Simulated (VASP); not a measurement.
```xyz
3
Lattice="0.0000 2.7683 2.7683 2.7683 0.0000 2.7683 2.7683 2.7683 0.0000" Properties=species:S:1:pos:R:3 pbc="T T T"
Na     1.3841     1.3841     1.3841
Na     4.1524     4.1524     4.1524
O      0.0000     0.0000     0.0000
```

Calculation: PBEsol GGA, VASP's PBE PAW potentials (set 64) (plane waves; VASP 6.6.1). Run with 520 eV cut-off, Gaussian smearing of 0.050 eV, potentials Na_pv O.

Task: Predict the band gap (along the path) with the smallest direct gap where there is one.

Result: 
```
Quantity                                Value
------------------------------------  -------
band gap (along the path)             1.93 eV
smallest direct gap (along the path)  1.94 eV
```

Total energies compare only between runs with the same potentials, cut-off and functional.

The compound is Na2O in the antifluorite structure. It was relaxed first.
